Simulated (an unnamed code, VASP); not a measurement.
# RePd2 (Pd-Re-Pd stack, (100) layers) in two plane-wave programs

Wanted: the spread between two codes on one cell, functional and k mesh. The cell is taken from a series of runs on this material, whose earlier steps may have relaxed, scaled, displaced or heated it; both programs get it as it stands.

Method: plane waves, with VASP 6.6.1 beside it; PBE, in the unnamed code.

### 1. Set-up

The cell holds 3 atoms: 2 Pd and 1 Re. Its edges and angles: a = 2.739 Å, b = 2.739 Å, c = 31.578 Å, α = 90.0°, β = 90.0°, γ = 90.0°. It derives from RePd2. Vacuum lies along c.

### 2. VASP: zone-centre phonons, PBE

Second derivatives magnify differences that forces hide, and they need a tight electronic threshold.

Lines of VASP's logs that name or quote its potential files are left out.

INCAR

```
SYSTEM = RePd2
PREC = Accurate
ENCUT = 600
EDIFF = 1E-08
NELM = 120
ISMEAR = 1
SIGMA = 0.2
LREAL = .FALSE.
ALGO = Normal
GGA = PE
NBANDS = 19
LASPH = .TRUE.
LORBIT = 11
LWAVE = .FALSE.
LCHARG = .FALSE.
ISIF = 2
IBRION = 8
GGA_COMPAT = .FALSE.
NELMDL = -8
```

POSCAR

```
RePd2
1.0
    2.7393321626      0.0000000000      0.0000000000
    0.0000000000      2.7393321626      0.0000000000
    0.0000000000      0.0000000000     31.5776804790
Pd Re
2 1
Direct
    0.0000000000      0.0000000000      0.1761399981
    0.0000000000      0.0000000000      0.2953588509
    0.5000000000      0.5000000000      0.2357494245
```

KPOINTS

```
Automatic mesh
0
Gamma
9 9 1
0 0 0
```

PAW data sets: Pd and Re (PBE family, release 64).

Run with:

```
mpirun -np 1 vasp_std
```

Numbers of over 12 decimals in the logs are rounded to 6 here.

The program printed:

```text
[banner, memory and clock lines left out]
running    1 mpi-ranks, on    1 nodes
 distrk:  each k-point on    1 cores,    1 groups
 distr:  one band on    1 cores,    1 groups

 POSCAR found type information on POSCAR PdRe
 POSCAR found :  2 types and       3 ions
 LDA part: xc-table for (Slater+PW92), standard interpolation
 POSCAR, INCAR and KPOINTS ok, starting setup
 FFT: planning ... GRIDC
 FFT: planning ... GRID_SOFT
 FFT: planning ... GRID
 WAVECAR not read
 entering main loop
       N       E                     dE             d eps       ncg     rms          rms(c)
DAV:   1     0.152944067208E+03    0.15294E+03   -0.10790E+04   853   0.120E+03
DAV:   2    -0.114751880872E+02   -0.16442E+03   -0.15534E+03   974   0.277E+02
DAV:   3    -0.223823568183E+02   -0.10907E+02   -0.96660E+01   956   0.741E+01
DAV:   4    -0.228136097508E+02   -0.43125E+00   -0.42516E+00   904   0.118E+01
DAV:   5    -0.228254633969E+02   -0.11854E-01   -0.11770E-01   884   0.194E+00
DAV:   6    -0.228259920651E+02   -0.52867E-03   -0.52795E-03   966   0.639E-01
DAV:   7    -0.228260072924E+02   -0.15227E-04   -0.14977E-04   884   0.624E-02
DAV:   8    -0.228260076881E+02   -0.39566E-06   -0.39395E-06   940   0.162E-02    0.283E+01
DAV:   9    -0.216659981392E+02    0.11600E+01   -0.20567E+00   930   0.253E+01    0.100E+01
DAV:  10    -0.214347979055E+02    0.23120E+00   -0.65381E-01   916   0.971E+00    0.168E+00
DAV:  11    -0.214626762428E+02   -0.27878E-01   -0.26201E-01  1028   0.115E+01    0.187E+00
DAV:  12    -0.214132712324E+02    0.49405E-01   -0.13565E-01   996   0.812E+00    0.377E-01
DAV:  13    -0.214122817446E+02    0.98949E-03   -0.63133E-03   948   0.112E+00    0.653E-02
DAV:  14    -0.214120158763E+02    0.26587E-03   -0.42226E-04   912   0.322E-01    0.810E-02
[...]
DAV:  24    -0.214125652556E+02   -0.16560E-05   -0.50261E-08   535   0.949E-04    0.133E-04
DAV:  25    -0.214125665903E+02   -0.13347E-05   -0.33667E-08   562   0.859E-04    0.554E-04
DAV:  26    -0.214125670827E+02   -0.49233E-06   -0.39906E-09   500   0.781E-04    0.710E-05
DAV:  27    -0.214125672570E+02   -0.17436E-06   -0.82702E-10   456   0.520E-04    0.263E-04
DAV:  28    -0.214125673516E+02   -0.94580E-07   -0.60263E-10   428   0.393E-04    0.160E-04
DAV:  29    -0.214125673725E+02   -0.20844E-07   -0.12642E-10   419   0.450E-04    0.737E-05
DAV:  30    -0.214125673835E+02   -0.10996E-07   -0.44749E-11   402   0.293E-04    0.136E-04
DAV:  31    -0.214125673885E+02   -0.50209E-08    0.54053E-11   390   0.313E-04
   1 F= -.21412567E+02 E0= -.21412753E+02  d E =0.556039E-03
 Linear response reoptimize wavefunctions to high precision
DAV:   1    -0.214125673905E+02   -0.20409E-08    0.84847E-11   405   0.231E-04
DAV:   2    -0.214125673905E+02    0.65484E-10    0.96531E-11   393   0.217E-04
 Linear response DOF=           4
 Linear response progress:
  Degree of freedom:   1/  4
       N       E                     dE             d eps       ncg     rms          rms(c)
RMM:   1    -0.241363677052E+00   -0.24136E+00   -0.19805E-01  1842   0.471E+00
RMM:   2    -0.244030142288E+00   -0.26665E-02   -0.11907E-02  1547   0.140E+00    0.962E-02
RMM:   3    -0.244558399480E+00   -0.52826E-03   -0.24423E-03  1864   0.349E-01    0.690E-02
RMM:   4    -0.244569371939E+00   -0.10972E-04   -0.13525E-04  1742   0.876E-02    0.462E-02
RMM:   5    -0.244660583180E+00   -0.91211E-04   -0.12022E-04  1860   0.937E-02    0.630E-02
RMM:   6    -0.244591133028E+00    0.69450E-04   -0.43281E-05  1758   0.604E-02    0.822E-03
RMM:   7    -0.244552835878E+00    0.38297E-04   -0.60131E-06  1855   0.168E-02    0.284E-03
RMM:   8    -0.244545561912E+00    0.72740E-05   -0.38592E-07  1673   0.675E-03    0.164E-03
RMM:   9    -0.244542094469E+00    0.34674E-05   -0.61794E-08  1710   0.317E-03    0.950E-04
RMM:  10    -0.244535286976E+00    0.68075E-05   -0.79031E-08  1870   0.128E-03    0.252E-04
RMM:  11    -0.244533295084E+00    0.19919E-05   -0.31063E-08  1950   0.572E-04    0.726E-05
RMM:  12    -0.244533279051E+00    0.16033E-07   -0.67708E-08  2009   0.341E-04    0.436E-05
RMM:  13    -0.244533535912E+00   -0.25686E-06   -0.11219E-07  1866   0.333E-04    0.157E-05
RMM:  14    -0.244533646041E+00   -0.11013E-06   -0.54161E-08  2047   0.306E-04    0.471E-06
RMM:  15    -0.244533657521E+00   -0.11480E-07   -0.25568E-08  2112   0.291E-04    0.161E-06
RMM:  16    -0.244533658657E+00   -0.11362E-08   -0.38116E-08  2101   0.287E-04    0.106E-06
 first order change of Fermi-energy  -0.12348E-02
 force on displaced ion       1 direction 1 :  -3.787   0.000   0.011
 Linear response progress:
  Degree of freedom:   2/  4
       N       E                     dE             d eps       ncg     rms          rms(c)
RMM:   1    -0.280449107289E+00   -0.28045E+00   -0.78656E-02   783   0.126E+01
RMM:   2    -0.300494593799E+00   -0.20045E-01   -0.41814E-02  1144   0.186E+00    0.286E-01
RMM:   3    -0.303897027024E+00   -0.34024E-02   -0.87478E-03  1067   0.862E-01    0.485E-01
RMM:   4    -0.301298318360E+00    0.25987E-02   -0.14940E-03   991   0.390E-01    0.241E-01
RMM:   5    -0.302313865442E+00   -0.10155E-02   -0.97690E-04   982   0.357E-01    0.233E-01
RMM:   6    -0.301695059959E+00    0.61881E-03   -0.53955E-04   977   0.274E-01    0.336E-02
RMM:   7    -0.301826175273E+00   -0.13112E-03   -0.82740E-05  1174   0.604E-02    0.170E-02
RMM:   8    -0.301761213754E+00    0.64962E-04   -0.34810E-06  1001   0.243E-02    0.105E-02
RMM:   9    -0.301672506667E+00    0.88707E-04   -0.82716E-06  1185   0.182E-02    0.288E-03
RMM:  10    -0.301653965426E+00    0.18541E-04   -0.59977E-07  1102   0.673E-03    0.152E-03
RMM:  11    -0.301653242054E+00    0.72337E-06    0.12096E-08  1110   0.308E-03    0.583E-04
RMM:  12    -0.301660356881E+00   -0.71148E-05   -0.13368E-07  1100   0.152E-03    0.432E-04
RMM:  13    -0.301664805702E+00   -0.44488E-05   -0.26558E-07  1238   0.958E-04    0.190E-04
RMM:  14    -0.301670200834E+00   -0.53951E-05   -0.17633E-07  1270   0.796E-04    0.172E-04
RMM:  15    -0.301670451455E+00   -0.25062E-06   -0.17639E-07  1263   0.635E-04    0.536E-05
RMM:  16    -0.301670191165E+00    0.26029E-06   -0.12941E-07  1254   0.554E-04    0.554E-05
RMM:  17    -0.301670691973E+00   -0.50081E-06   -0.22817E-09  1217   0.432E-04    0.190E-05
RMM:  18    -0.301670771968E+00   -0.79995E-07   -0.21106E-07  1336   0.389E-04    0.151E-05
RMM:  19    -0.301670624540E+00    0.14743E-06   -0.15488E-07  1310   0.340E-04    0.522E-06
RMM:  20    -0.301670615650E+00    0.88897E-08   -0.18490E-07  1335   0.323E-04    0.379E-06
RMM:  21    -0.301670625282E+00   -0.96317E-08    0.13510E-08  1328   0.315E-04    0.318E-06
 first order change of Fermi-energy   0.39308E-01
 force on displaced ion       1 direction 3 :  -0.000   0.000  -8.305
 Linear response progress:
  Degree of freedom:   3/  4
       N       E                     dE             d eps       ncg     rms          rms(c)
RMM:   1    -0.812385122884E-01   -0.81239E-01   -0.48678E+00  1004   0.123E+02
RMM:   2    -0.146412648016E+00   -0.65174E-01   -0.71757E-02  1920   0.229E+00    0.146E-01
RMM:   3    -0.145933828193E+00    0.47882E-03   -0.19887E-03  1908   0.316E-01    0.879E-02
RMM:   4    -0.145436088091E+00    0.49774E-03   -0.99892E-04  1939   0.251E-01    0.158E-02
RMM:   5    -0.145457562540E+00   -0.21474E-04   -0.40291E-05  2005   0.495E-02    0.102E-02
RMM:   6    -0.145470209209E+00   -0.12647E-04   -0.65663E-06  1857   0.280E-02    0.459E-03
RMM:   7    -0.145470194847E+00    0.14362E-07   -0.16151E-06  1867   0.135E-02    0.249E-03
RMM:   8    -0.145467035228E+00    0.31596E-05   -0.34322E-07  1958   0.493E-03    0.582E-04
RMM:   9    -0.145464725418E+00    0.23098E-05   -0.68862E-08  2235   0.128E-03    0.260E-04
RMM:  10    -0.145464126582E+00    0.59884E-06    0.50008E-09  2030   0.755E-04    0.849E-05
RMM:  11    -0.145464245868E+00   -0.11929E-06    0.64124E-08  2206   0.368E-04    0.337E-05
RMM:  12    -0.145464315606E+00   -0.69739E-07    0.64822E-08  2199   0.285E-04    0.115E-05
RMM:  13    -0.145464322377E+00   -0.67708E-08   -0.33174E-09  2268   0.262E-04    0.483E-06
 first order change of Fermi-energy   0.11545E-02
 force on displaced ion       3 direction 1 :  -6.865   0.000   0.000
 Linear response progress:
  Degree of freedom:   4/  4
       N       E                     dE             d eps       ncg     rms          rms(c)
RMM:   1    -0.143812343241E+00   -0.14381E+00   -0.51540E+00   616   0.123E+02
RMM:   2    -0.210085847393E+00   -0.66274E-01   -0.75593E-02  1116   0.249E+00    0.248E-01
RMM:   3    -0.210585105691E+00   -0.49926E-03   -0.33041E-03  1202   0.406E-01    0.283E-01
RMM:   4    -0.209721572211E+00    0.86353E-03   -0.72413E-04  1202   0.228E-01    0.135E-01
RMM:   5    -0.209818106982E+00   -0.96535E-04   -0.48421E-04  1230   0.190E-01    0.360E-02
RMM:   6    -0.209790992762E+00    0.27114E-04   -0.19387E-05  1207   0.412E-02    0.826E-03
RMM:   7    -0.209788683529E+00    0.23092E-05   -0.40983E-06  1136   0.173E-02    0.700E-03
RMM:   8    -0.209784441751E+00    0.42418E-05   -0.39233E-06  1117   0.167E-02    0.408E-03
RMM:   9    -0.209782281316E+00    0.21604E-05   -0.12176E-06  1170   0.837E-03    0.662E-04
RMM:  10    -0.209780417106E+00    0.18642E-05    0.46923E-08  1350   0.201E-03    0.511E-04
RMM:  11    -0.209780209571E+00    0.20754E-06    0.27168E-07  1346   0.116E-03    0.233E-04
RMM:  12    -0.209779140277E+00    0.10693E-05    0.23284E-07  1305   0.126E-03    0.173E-04
RMM:  13    -0.209779500553E+00   -0.36028E-06    0.12674E-07  1328   0.973E-04    0.136E-04
RMM:  14    -0.209779509111E+00   -0.85578E-08    0.68920E-08  1371   0.793E-04    0.481E-05
 first order change of Fermi-energy   0.12789E-04
 force on displaced ion       3 direction 3 :   0.000  -0.000 -13.808
 Linear response finished
```

From OUTCAR (step 2):

```text
ion  position               nearest neighbor table
   1  0.000  0.000  0.176-   3 2.70   3 2.70   3 2.70   3 2.70
   2  0.000  0.000  0.295-   3 2.70   3 2.70   3 2.70   3 2.70
   3  0.500  0.500  0.236-   1 2.70   2 2.70   1 2.70   2 2.70   1 2.70   2 2.70   1 2.70   2 2.70

  LATTYP: Found a simple tetragonal cell.
 ALAT       =     2.7393321626
 C/A-ratio  =    11.5275105773

 Subroutine GETGRP returns: Found 16 space group operations
 (whereof  8 operations were pure point group operations)

The static configuration has the point symmetry C_4v.
 The point group associated with its full space group is D_4h.

 Found     15 irreducible k-points:

   k-points           NKPTS =     15   k-points in BZ     NKDIM =     15   number of bands    NBANDS=     19

   dimension x,y,z NGX =    24 NGY =   24 NGZ =  252
   dimension x,y,z NGXF=    48 NGYF=   48 NGZF=  504

   ENCUT  =  600.0 eV  44.10 Ry    6.64 a.u.   5.47  5.47 63.07*2*pi/ulx,y,z

   NELECT =      27.0000    total number of electrons

 k-points in reciprocal lattice and weights: Automatic mesh
   0.00000000  0.00000000  0.00000000       0.012
   0.11111111  0.00000000  0.00000000       0.049
   0.22222222  0.00000000  0.00000000       0.049
   0.33333333  0.00000000  0.00000000       0.049
   0.44444444  0.00000000  0.00000000       0.049
   0.11111111  0.11111111  0.00000000       0.049
   0.22222222  0.11111111  0.00000000       0.099
   0.33333333  0.11111111  0.00000000       0.099
   0.44444444  0.11111111  0.00000000       0.099
[...]
0.44444444  0.33333333  0.00000000       0.099
   0.44444444  0.44444444  0.00000000       0.049

 average (electrostatic) potential at core
       1 -82.5751       2 -82.5751       3 -49.7110

  Total       -0.1133934     -0.1133934     -0.0716145      0.0000000      0.0000000      0.0000000
  in kB       -0.7667056     -0.7667056     -0.4842190      0.0000000      0.0000000      0.0000000
  external PRESSURE =      -0.6725434 kB  Pullay stress =       0.0000000 kB

  energy-cutoff  :      600.00
  volume of cell :      236.96
      direct lattice vectors                 reciprocal lattice vectors
     2.739332163  0.000000000  0.000000000     0.365052480  0.000000000  0.000000000
     0.000000000  2.739332163  0.000000000     0.000000000  0.365052480  0.000000000
     0.000000000  0.000000000 31.577680479     0.000000000  0.000000000  0.031667937

 POSITION                                       TOTAL-FORCE (eV/Angst)
 -----------------------------------------------------------------------------------
      0.00000      0.00000      5.56209        -0.000000      0.000000      0.011399
      0.00000      0.00000      9.32675         0.000000      0.000000     -0.011399
      1.36967      1.36967      7.44442        -0.000000      0.000000      0.000000
 -----------------------------------------------------------------------------------
    total drift:                                0.000000     -0.000000     -0.000046

 Eigenvectors and eigenvalues of the dynamical matrix
 ----------------------------------------------------

   1 f  =    5.829322 THz    36.626708 2PiTHz  194.445241 cm-1    24.108127 meV
             X         Y         Z           dx          dy          dz
      0.000000  0.000000  5.562093    -0.000000    0.000000    0.483042
      0.000000  0.000000  9.326747    -0.000000    0.000000    0.483042
      1.369666  1.369666  7.444420     0.000000   -0.000000   -0.730302

   2 f  =    4.721160 THz    29.663923 2PiTHz  157.480946 cm-1    19.525140 meV
             X         Y         Z           dx          dy          dz
      0.000000  0.000000  5.562093    -0.000000    0.000000    0.707107
      0.000000  0.000000  9.326747    -0.000000    0.000000   -0.707107
      1.369666  1.369666  7.444420     0.000000   -0.000000   -0.000000

   3 f  =    4.108517 THz    25.814574 2PiTHz  137.045378 cm-1    16.991454 meV
             X         Y         Z           dx          dy          dz
      0.000000  0.000000  5.562093     0.247818   -0.414366   -0.000000
      0.000000  0.000000  9.326747     0.247818   -0.414366   -0.000000
      1.369666  1.369666  7.444420    -0.374997    0.627018   -0.000000

   4 f  =    4.108517 THz    25.814574 2PiTHz  137.045378 cm-1    16.991454 meV
             X         Y         Z           dx          dy          dz
      0.000000  0.000000  5.562093    -0.414366   -0.247818    0.000000
      0.000000  0.000000  9.326747    -0.414366   -0.247818   -0.000000
      1.369666  1.369666  7.444420     0.627018    0.374997   -0.000000

   5 f  =    3.086225 THz    19.391326 2PiTHz  102.945400 cm-1    12.763597 meV
             X         Y         Z           dx          dy          dz
      0.000000  0.000000  5.562093     0.554547   -0.438722   -0.000000
      0.000000  0.000000  9.326747    -0.554547    0.438722    0.000000
      1.369666  1.369666  7.444420     0.000000    0.000000   -0.000000

   6 f  =    3.086225 THz    19.391326 2PiTHz  102.945400 cm-1    12.763597 meV
             X         Y         Z           dx          dy          dz
      0.000000  0.000000  5.562093     0.438722    0.554547   -0.000000
      0.000000  0.000000  9.326747    -0.438722   -0.554547    0.000000
      1.369666  1.369666  7.444420    -0.000000    0.000000    0.000000

   7 f/i=    0.000176 THz     0.001107 2PiTHz    0.005877 cm-1     0.000729 meV
             X         Y         Z           dx          dy          dz
      0.000000  0.000000  5.562093     0.000000    0.000000   -0.516401
      0.000000  0.000000  9.326747     0.000000    0.000000   -0.516401
      1.369666  1.369666  7.444420     0.000000    0.000000   -0.683125

   8 f/i=    0.001662 THz     0.010443 2PiTHz    0.055441 cm-1     0.006874 meV
             X         Y         Z           dx          dy          dz
      0.000000  0.000000  5.562093    -0.175712   -0.485811   -0.000000
      0.000000  0.000000  9.326747    -0.175712   -0.485811   -0.000000
      1.369666  1.369666  7.444420    -0.232239   -0.642099   -0.000000

   9 f/i=    0.001662 THz     0.010443 2PiTHz    0.055441 cm-1     0.006874 meV
             X         Y         Z           dx          dy          dz
      0.000000  0.000000  5.562093    -0.485811    0.175712    0.000000
      0.000000  0.000000  9.326747    -0.485811    0.175712    0.000000
      1.369666  1.369666  7.444420    -0.642099    0.232239    0.000000

 ELASTIC MODULI CONTR FROM IONIC RELAXATION (kBar)
 Direction    XX          YY          ZZ          XY          YZ          ZX
 --------------------------------------------------------------------------------
 XX        -176.7699   -176.7699   -286.5143      0.0000     -0.0000      0.0000
 YY        -176.7699   -176.7699   -286.5143      0.0000     -0.0000      0.0000
 ZZ        -286.5143   -286.5143   -464.3914      0.0000     -0.0000      0.0000
 XY           0.0000      0.0000      0.0000      0.0000      0.0000      0.0000
 YZ          -0.0000     -0.0000     -0.0000      0.0000   -111.6723     -0.0000
 ZX           0.0000      0.0000      0.0000      0.0000     -0.0000   -209.0540
 --------------------------------------------------------------------------------
```

This run has no spin polarisation. Its electron count is odd, so without a moment it is a metal by construction. Energies printed during the response cycles are not total energies of the cell. The data set Re keeps the semicore shell frozen, which is cheaper and a little less accurate.

[end of part 1 of 2]

[Lines on the potential files, build, host, timing and source positions are cut from VASP's logs without a mark.]

[Logs are printed without paths, hosts, clocks, repeated set-up lines and the standing remarks that a program may print on its own settings, such as how far it seeks lower states.]

[Hosts, paths, dates, database ids (printed as entryN), source tags and the programs' standing remarks are cut or masked in the printed files.]

[VASP runs that did not converge can be left out without a line of their own.]
